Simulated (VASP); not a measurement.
# WAu (F-43m) in VASP: a series of runs

The runs below take WAu through relaxation of cell and atoms, with PBE.

Program: VASP 6.6.1. These are calculated values, not measurements. Logs are shortened: lines on timing, memory, paths and dates and some standing lists are left out, and cuts for length are marked.

### 1 The crystal as given

It takes space group F-43m (No. 216, cubic). The conventional cell has a = 5.496 Å, b = 5.496 Å, c = 5.496 Å, α = 90.00°, β = 90.00°, γ = 90.00°. Around W (site symmetry -43m) lie 4 Au at 2.38 Å. Au (site symmetry -43m) has 4 W at 2.38 Å as nearest neighbours.

The cell was built by a generator and needn't be a form met in nature.

### 2 Relaxation of cell and atoms, PBE, target pressure 20 GPa, at which the enthalpy is minimised

INCAR reads:

```
PREC = Accurate
ENCUT = 600
EDIFF = 1E-6
ISMEAR = -1
SIGMA = 0.05
LREAL = F
LASPH = T
NELM = 60
ALGO = Fast
ISIF = 3
LWAVE = F
LCHARG = F
GGA = PE
IBRION = 2
NSW = 60
EDIFFG = -0.005
PSTRESS = 200
```

KPOINTS reads:

```
regular mesh
0
Gamma
  8 8 8
```

POSCAR reads:

```
WAu
1.0
    0.0000000000      2.7479792600      2.7479792600
    2.7479792600      0.0000000000      2.7479792600
    2.7479792600      2.7479792600      0.0000000000
W Au
1 1
Direct
    0.0000000000      0.0000000000      0.0000000000
    0.7500000000      0.7500000000      0.7500000000
```

Potentials or basis: VASP PAW PBE potentials, release 64 (W_sv, Au).

Command:

```console
$ cat potpaw_PBE.64/W_sv/POTCAR potpaw_PBE.64/Au/POTCAR > POTCAR
$ mpirun -np 1 vasp_std > vasp.out
```

OUTCAR:

```text
PREC = Accurate
   ENCUT = 600
   EDIFF = 1E-6
   ISMEAR = -1
   LREAL = F
   LASPH = T
   NELM = 60
   ISIF = 3
   GGA = PE
   IBRION = 2
   NSW = 60
   EDIFFG = -0.005
   PSTRESS = 200

 ion  position               nearest neighbor table
   1  0.000  0.000  0.000-   2 2.38   2 2.38   2 2.38   2 2.38
   2  0.750  0.750  0.750-   1 2.38   1 2.38   1 2.38   1 2.38

  LATTYP: Found a face centered cubic cell.
 ALAT       =     5.4959585200

  Lattice vectors:

 A1 = (   0.0000000000,   2.7479792600,   2.7479792600)
 A2 = (   2.7479792600,   0.0000000000,   2.7479792600)
 A3 = (   2.7479792600,   2.7479792600,   0.0000000000)

Analysis of symmetry for initial positions (statically):
=====================================================================
 Subroutine PRICEL returns:
 Original cell was already a primitive cell.

 Routine SETGRP: Setting up the symmetry group for a
 face centered cubic supercell.

 Subroutine GETGRP returns: Found 24 space group operations
 (whereof 24 operations were pure point group operations)
 out of a pool of 48 trial point group operations.

The static configuration has the point symmetry T_d .

Analysis of symmetry for dynamics (positions and initial velocities):
=====================================================================
 Subroutine PRICEL returns:
 Original cell was already a primitive cell.

 Routine SETGRP: Setting up the symmetry group for a
 face centered cubic supercell.

 Subroutine GETGRP returns: Found 24 space group operations
 (whereof 24 operations were pure point group operations)
 out of a pool of 48 trial point group operations.

The dynamic configuration has the point symmetry T_d .

 Subroutine INISYM returns: Found 24 space group operations
 (whereof 24 operations are pure point group operations),
 and found     1 'primitive' translations

----------------------------------------------------------------------------------------

                                     Primitive cell

  volume of cell :      41.5021

  direct lattice vectors                    reciprocal lattice vectors
     0.000000000  2.747979260  2.747979260    -0.181951883  0.181951883  0.181951883
     2.747979260  0.000000000  2.747979260     0.181951883 -0.181951883  0.181951883
     2.747979260  2.747979260  0.000000000     0.181951883  0.181951883 -0.181951883

  length of vectors
     3.886229539  3.886229539  3.886229539     0.315149905  0.315149905  0.315149905

  position of ions in fractional coordinates (direct lattice)
     0.000000000  0.000000000  0.000000000
     0.750000000  0.750000000  0.750000000

  ion indices of the primitive-cell ions
   primitive index   ion index
                 1           1
                 2           2

----------------------------------------------------------------------------------------

 KPOINTS: regular mesh

Automatic generation of k-mesh.
 Grid dimensions read from file:
 generate k-points for:    8    8    8

 Generating k-lattice:

  Cartesian coordinates                     Fractional coordinates (reciprocal lattice)
    -0.022743985  0.022743985  0.022743985     0.125000000  0.000000000  0.000000000
     0.022743985 -0.022743985  0.022743985     0.000000000  0.125000000  0.000000000
     0.022743985  0.022743985 -0.022743985     0.000000000  0.000000000  0.125000000

  Length of vectors
     0.039393738  0.039393738  0.039393738

  Shift w.r.t. Gamma in fractional coordinates (k-lattice)
     0.000000000  0.000000000  0.000000000

 Subroutine IBZKPT returns following result:
 ===========================================

 Found     29 irreducible k-points:

 Following reciprocal coordinates:
            Coordinates               Weight
  0.000000  0.000000  0.000000      1.000000
  0.125000  0.000000  0.000000      8.000000
  0.250000  0.000000  0.000000      8.000000
  0.375000  0.000000  0.000000      8.000000
  0.500000  0.000000  0.000000      4.000000
  0.125000  0.125000  0.000000      6.000000
[... 16 lines left out ...]
  0.500000  0.250000  0.125000     48.000000
 -0.375000  0.250000  0.125000     24.000000
 [... further k-points ...]
   k-points           NKPTS =     29   k-points in BZ     NKDIM =     29   number of bands    NBANDS=     16
   number of dos      NEDOS =    301   number of ions     NIONS =      2
   total plane-waves  NPLWV =  32768
   dimension x,y,z NGX =    32 NGY =   32 NGZ =   32
   dimension x,y,z NGXF=    64 NGYF=   64 NGZF=   64
   ions per type =               1   1
   NGX,Y,Z   is equivalent  to a cutoff of  13.69, 13.69, 13.69 a.u.
   NGXF,Y,Z  is equivalent  to a cutoff of  27.38, 27.38, 27.38 a.u.
 SYSTEM =  unknown system
   PREC   = accura    normal or accurate (medium, high low for compatibility)
   ISTART =      0    job   : 0-new  1-cont  2-samecut
   ICHARG =      2    charge: 1-file 2-atom 10-const
   ISPIN  =      1    spin polarized calculation?
   LNONCOLLINEAR =      F non collinear calculations
   LSORBIT =      F    spin-orbit coupling
   LASPH  =      T    aspherical Exc in radial PAW
   ENCUT  =  600.0 eV  44.10 Ry    6.64 a.u.   7.76  7.76  7.76*2*pi/ulx,y,z
   NELM   =     60;   NELMIN=  2; NELMDL= -5     # of ELM steps
   EDIFF  = 0.1E-05   stopping-criterion for ELM
   LREAL  =      F    real-space projection
   EDIFFG = -.5E-02   stopping-criterion for IOM
   NSW    =     60    number of steps for IOM
   IBRION =      2    ionic relax: 0-MD 1-quasi-New 2-CG
   NFREE  =      1    steps in history (QN), initial steepest desc. (CG)
   ISIF   =      3    stress and relaxation
   ISYM   =      2    0-nonsym 1-usesym 2-fastsym
   POTIM  = 0.5000    time-step for ionic-motion
   TEBEG  =    0.0;   TEEND  =   0.0 temperature during run
   PSTRESS=  200.0 pullay stress
   NELECT =      25.0000    total number of electrons
   NUPDOWN=      -1.0000    fix difference up-down
   EMIN   =  10.00;   EMAX   =-10.00  energy-range for DOS
   EFERMI =   0.00;   METHOD = LEGACY
   ISMEAR =    -1;   SIGMA  =   0.05  broadening in eV -4-tet -1-fermi 0-gaus
   EFERMI_NEDOS =   21; number of points for ismear=-14 and -15
   IALGO  =     68    algorithm
   IMIX   =      4    mixing-type and parameters
     AMIX     =   0.40;   BMIX     =  1.00
     AMIX_MAG =   1.60;   BMIX_MAG =  1.00
  volume/ion in A,a.u.               =      20.75       140.04
  Fermi-wavevector in a.u.,A,eV,Ry     =   1.382605  2.612744 26.008842  1.911596
  Thomas-Fermi vector in A             =   2.507280
   LORBIT       =      0    0 simple, 1 ext, 2 COOP (PROOUT), +10 PAW based schemes
   GGA     = PE    functional components
   LHFCALC =     F    Hartree Fock is set to
   AEXX    =    0.0000 exact exchange contribution
   IVDW    =     0    specifies the selected vdW correction
   LEPSILON=     F    determine dielectric tensor
   LRPA    =     F    only Hartree local field effects (RPA)
 conjugate gradient relaxation of ions
 non-spin polarized calculation
 RMM-DIIS sequential band-by-band and
  energy-cutoff  :      600.00
  volume of cell :       41.50
 maximum number of plane-waves:      1411
   NGX = 15   NGY = 15   NGZ = 15

--------------------------------------- Ionic step        1  -------------------------------------------

 number of electron      24.9999999 magnetization

 Free energy of the ion-electron system (eV)
  ---------------------------------------------------
  ext. energy  EPLUGINS =         0.00000000
  ---------------------------------------------------
  free energy    TOTEN  =       -11.64309905 eV

  energy without entropy =      -11.62681981  energy(sigma->0) =      -11.63495943

------------------------ aborting loop because EDIFF is reached ----------------------------------------

  FORCE on cell =-STRESS in cart. coord.  units (eV):
  Direction    XX          YY          ZZ          XY          YZ          ZX
  --------------------------------------------------------------------------------------
  -------------------------------------------------------------------------------------
  Total        8.5927950      8.5927950      8.5927950      0.0000000     -0.0000000     -0.0000000
  in kB      331.7223130    331.7223130    331.7223130      0.0000000     -0.0000000     -0.0000000
  external PRESSURE =     131.7223130 kB  Pullay stress =     200.0000000 kB
[... 93 lines left out ...]
  FREE ENERGIE OF THE ION-ELECTRON SYSTEM (eV)
  ---------------------------------------------------
  free  energy   TOTEN  =       -12.0420567455 eV

  energy  without entropy=      -12.0248784236  energy(sigma->0) =      -12.03346758

  enthalpy is  TOTEN    =        -6.5513888820 eV   P V=        5.4906678635

[... ionic steps 4 to 15 ...]

--------------------------------------- Ionic step       16  -------------------------------------------

 number of electron      25.0000001 magnetization

------------------------ aborting loop because EDIFF is reached ----------------------------------------

  FORCE on cell =-STRESS in cart. coord.  units (eV):
  Direction    XX          YY          ZZ          XY          YZ          ZX
  --------------------------------------------------------------------------------------
  -------------------------------------------------------------------------------------
  Total        5.4762946      5.4762946      5.4762946      0.0000000     -0.0000000      0.0000000
  in kB      200.3874963    200.3874963    200.3874963      0.0000000     -0.0000000      0.0000000
  external PRESSURE =       0.3874963 kB  Pullay stress =     200.0000000 kB
[... 61 lines left out ...]
  enthalpy is  TOTEN    =        -6.5519735634 eV   P V=        5.4688213902

--------------------------------------- Ionic step       18  -------------------------------------------

 number of electron      25.0000001 magnetization

 Free energy of the ion-electron system (eV)
  ---------------------------------------------------
  ext. energy  EPLUGINS =         0.00000000
  ---------------------------------------------------
  free energy    TOTEN  =       -12.01872081 eV

  energy without entropy =      -12.00161909  energy(sigma->0) =      -12.01016995

 E-fermi :   6.9459     XC(G=0): -11.2570

 val. band max:        6.9108707638   @ k =  -0.3750   0.2500   0.1250
 cond. band min:       6.9969786064   @ k =   0.3750   0.2500   0.0000
 fundamental gap:      0.0861078426
 Fermi energy:         6.9458856917

 k-point     1 :       0.0000    0.0000    0.0000
  band No.  band energies     occupation
      1     -67.1918      2.00000
      2     -31.4547      2.00000
      3     -31.4547      2.00000
      4     -31.4547      2.00000
      5      -1.2382      2.00000
      6       0.5933      2.00000
[... 8 lines left out ...]
     15       8.8674      0.00000
     16      15.8802      0.00000
[... 420 lines left out ...]
  band No.  band energies     occupation
      1     -67.1894      2.00000
      2     -31.4743      2.00000
      3     -31.4573      2.00000
      4     -31.4515      2.00000
      5       0.1568      2.00000
      6       0.3505      2.00000
[... 8 lines left out ...]
     15       8.9836      0.00000
     16       9.1942      0.00000

 [... further k-points ...]

------------------------ aborting loop because EDIFF is reached ----------------------------------------

  FORCE on cell =-STRESS in cart. coord.  units (eV):
  Direction    XX          YY          ZZ          XY          YZ          ZX
  --------------------------------------------------------------------------------------
  -------------------------------------------------------------------------------------
  Total        5.4614441      5.4614441      5.4614441     -0.0000000     -0.0000000      0.0000000
  in kB      199.8061763    199.8061763    199.8061763     -0.0000000     -0.0000000      0.0000000
  external PRESSURE =      -0.1938237 kB  Pullay stress =     200.0000000 kB
[... 17 lines left out ...]
  FREE ENERGIE OF THE ION-ELECTRON SYSTEM (eV)
  ---------------------------------------------------
  free  energy   TOTEN  =       -12.0187208081 eV

  energy  without entropy=      -12.0016190938  energy(sigma->0) =      -12.01016995

  enthalpy is  TOTEN    =        -6.5519788121 eV   P V=        5.4667419960

 reached required accuracy - stopping structural energy minimisation
```

It took 4.3 min on 1 thread of Intel Xeon Platinum 8175M at 2.50GHz (Skylake/Cascade Lake), shared host; peak memory 0.2 GiB.

Results:

- Free energy: -12.0187 eV
- Relaxed volume: 21.90 Å³/atom
- Relaxed cell: a = 3.956 Å, b = 3.956 Å, c = 3.956 Å, α = 60.00°, β = 60.00°, γ = 60.00°
- Space group after relaxing (to 0.05 Å): F-43m (No. 216)
- Energy change on relaxing (the enthalpy is what falls): -187.8 meV/atom
- Ionic steps: 18
- Pressure after relaxing: 20.0 GPa
- Band gap on the k mesh: none (metal or under the smearing width)

The path:
```tsv
step	energy change (eV)	largest force (eV/Å)	pressure (GPa)	volume (Å³)
1	0.0000	0.0000	33.17	41.50
2	-0.6004	0.0000	-7.06	52.62
3	-0.3990	0.0000	19.02	43.99
4	-0.3766	0.0000	19.94	43.80
5	-0.3707	0.0000	20.16	43.75
6	-0.3709	0.0000	20.20	43.76
7	-0.3715	0.0000	20.16	43.76
8	-0.3715	0.0000	20.15	43.76
9	-0.3715	0.0000	20.16	43.76
10	-0.3715	0.0000	20.16	43.76
11	-0.3716	0.0000	20.16	43.76
12	-0.3717	0.0000	20.15	43.76
13	-0.3718	0.0000	20.16	43.76
14	-0.3722	0.0000	20.13	43.77
15	-0.3730	0.0000	20.10	43.77
16	-0.3746	0.0000	20.04	43.79
17	-0.3777	0.0000	19.92	43.81
18	-0.3756	0.0000	19.98	43.79
```

Final structure:
```
W Au
1.0
     0.00000    2.79765    2.79765
     2.79765    0.00000    2.79765
     2.79765    2.79765    0.00000
W Au
1 1
Direct
  0.00000 0.00000 0.00000
  0.75000 0.75000 0.75000
```

Levels at points of the mesh, in eV from the Fermi level:
| k point | band 10 | band 11 | band 12 | band 13 | band 14 | band 15 | band 16 |
| --- | --- | --- | --- | --- | --- | --- | --- |
| (0.00, 0.00, 0.00) | -6.10 | -0.82 | -0.82 | -0.82 | 1.92 | 1.92 | 8.93 |
| (0.50, 0.00, 0.00) | -5.39 | -2.09 | -0.23 | -0.23 | 1.66 | 1.66 | 2.40 |
| (0.50, 0.50, 0.00) | -4.17 | -3.06 | 0.39 | 1.40 | 1.80 | 1.80 | 3.35 |

Caveat: the cell is relaxed towards a set pressure, so the enthalpy falls and the energy may rise. Spin-orbit coupling is left out, which matters for the levels of Au, W.

### 3 Relaxation of cell and atoms, PBE, target pressure 30 GPa, at which the enthalpy is minimised

INCAR, as its differences from that of step 2:

```diff
@@ -16,2 +16,2 @@
 EDIFFG = -0.005
-PSTRESS = 200
+PSTRESS = 300
```

KPOINTS is that of step 2.

POSCAR is that of step 2.

Potentials or basis: VASP PAW PBE potentials, release 64 (W_sv, Au).

Command:

```console
$ cat potpaw_PBE.64/W_sv/POTCAR potpaw_PBE.64/Au/POTCAR > POTCAR
$ mpirun -np 1 vasp_std > vasp.out
```

It took 2.5 min on 1 thread of Intel Xeon Platinum 8175M at 2.50GHz (Skylake/Cascade Lake), shared host; peak memory 0.2 GiB.

The run converged. Its results:

```
Free energy                                            : -11.7405 eV
Relaxed volume                                         : 21.00 Å³/atom
Relaxed cell                                           : a = 3.902 Å, b = 3.902 Å, c = 3.902 Å, α = 60.00°, β = 60.00°, γ = 60.00°
Space group after relaxing (to 0.05 Å)                 : F-43m (No. 216)
Energy change on relaxing (the enthalpy is what falls) : -48.7 meV/atom
Ionic steps                                            : 4
Pressure after relaxing                                : 30.0 GPa
Band gap on the k mesh                                 : none (metal or under the smearing width)
```

Step by step:
```csv
step,energy change (eV),largest force (eV/Å),pressure (GPa),volume (Å³)
1,0.0000,0.0000,33.17,41.50
2,-0.4030,0.0000,18.82,44.02
3,-0.0999,0.0000,29.91,42.01
4,-0.0974,0.0000,29.99,42.00
```

Final structure:
```xyz
2
Lattice="0.0000 2.7588 2.7588 2.7588 0.0000 2.7588 2.7588 2.7588 0.0000" Properties=species:S:1:pos:R:3 pbc="T T T"
W     0.0000    0.0000    0.0000
Au    4.1383    4.1383    4.1383
```

Levels at points of the mesh, in eV from the Fermi level:
```csv
k point,band 11,band 12,band 13,band 14,band 15,band 16
"(0.00, 0.00, 0.00)",-0.85,-0.85,-0.85,2.08,2.08,9.14
"(0.50, 0.00, 0.00)",-2.18,-0.22,-0.22,1.78,1.78,2.56
"(0.50, 0.50, 0.00)",-3.17,0.39,1.46,1.94,1.94,3.70
```

Caveat: the cell is relaxed towards a set pressure, so the enthalpy falls and the energy may rise. The run has no spin-orbit coupling, so splittings on Au, W are missing.

### 4 Relaxation of cell and atoms, PBE

INCAR reads:

```
SYSTEM = WAu
ALGO = Fast
EDIFF = 1E-6
EDIFFG = -0.01
ENCUT = 600
GGA = PE
IBRION = 2
ISIF = 3
ISMEAR = 1
LASPH = .True.
LCHARG = .False.
LREAL = .False.
LWAVE = .False.
NELM = 100
NSW = 60
PREC = Accurate
SIGMA = 0.2
```

KPOINTS reads:

```
k-points
0
Gamma
  8 8 8
  0 0 0
```

POSCAR is that of step 3.

Command:

```console
$ cat potpaw_PBE.64/W_sv/POTCAR potpaw_PBE.64/Au/POTCAR > POTCAR
$ mpirun -np 1 vasp_std > vasp.out
```

It took 2 min on 1 thread of Intel Xeon Platinum 8259CL at 2.50GHz (Skylake/Cascade Lake), shared host; peak memory 0.2 GiB.

Results (log left out):

| Quantity | Value |
| --- | --- |
| Free energy | -12.3124 eV |
| Relaxed volume | 24.63 Å³/atom |
| Relaxed cell | a = 4.115 Å, b = 4.115 Å, c = 4.115 Å, α = 60.00°, β = 60.00°, γ = 60.00° |
| Space group after relaxing (to 0.05 Å) | F-43m (No. 216) |
| Energy gained by relaxing | 339.4 meV/atom |
| Ionic steps | 5 |
| Pressure after relaxing | 0.0 GPa |
| Band gap on the k mesh | none (metal or under the smearing width) |

Step by step:
| step | energy change (eV) | largest force (eV/Å) | pressure (GPa) | volume (Å³) |
| --- | --- | --- | --- | --- |
| 1 | 0.0000 | 0.0000 | 33.16 | 41.50 |
| 2 | 1.3292 | 0.0000 | -17.74 | 73.01 |
| 3 | -0.6672 | 0.0000 | -2.94 | 50.49 |
| 4 | -0.6781 | 0.0000 | -0.77 | 49.57 |
| 5 | -0.6788 | 0.0000 | 0.02 | 49.26 |

Final structure:
```xyz
2
Lattice="0.0000 2.9095 2.9095 2.9095 0.0000 2.9095 2.9095 2.9095 0.0000" Properties=species:S:1:pos:R:3 pbc="T T T"
W     0.0000    0.0000    0.0000
Au    4.3643    4.3643    4.3643
```

Levels at points of the mesh, in eV from the Fermi level:
```
           k point  band 9  band 10  band 11  band 12  band 13  band 14  band 15  band 16
(0.00, 0.00, 0.00)   -5.61    -5.61    -0.73    -0.73    -0.73     1.52     1.52     8.37
(0.50, 0.00, 0.00)   -5.52    -4.96    -1.82    -0.25    -0.25     1.36     1.36     1.98
(0.50, 0.50, 0.00)   -5.00    -3.98    -2.74     0.38     1.25     1.46     1.46     2.70
```

Caveat: the volume moved by over 15 % at a fixed basis, so the end points are rough. The run has no spin-orbit coupling, so splittings on Au, W are missing.

### 5 The reference run

An earlier run on the cell as given: functional PBE; potentials or basis VASP PAW PBE potentials, release 64 (W_sv, Au); cutoff 520 eV; k mesh 8 × 8 × 8; occupations fermi-dirac, width 0.05 eV; no spin polarisation.

- Pressure: 33.1 GPa
- Band gap on the k mesh: none (metal or under the smearing width)

### 6 Overview

```csv
task,cell,cutoff (eV),smearing,target pressure,gap on the mesh (eV),pressure (GPa)
relaxation of cell and atoms,relaxed to 20 GPa,600,fermi-dirac 0.05 eV,20 GPa,none,20.0
relaxation of cell and atoms,relaxed to 30 GPa,600,fermi-dirac 0.05 eV,30 GPa,none,30.0
relaxation of cell and atoms,relaxed,600,methfessel-paxton 0.2 eV,-,none,0.0
single point,as given,520,fermi-dirac 0.05 eV,-,none,33.1
```

Alike in all rows: level PBE; potentials or basis VASP PAW PBE potentials, release 64 (W_sv, Au); no spin polarisation; k mesh 8 × 8 × 8.

Caveats: the cell is relaxed towards a set pressure, so the enthalpy falls and the energy may rise (some runs); the volume moved by over 15 % at a fixed basis, so the end points are rough (some runs); the pressure on the cell as given is tens of GPa (some runs).

Absolute energies hang on the potentials; compare differences alone.
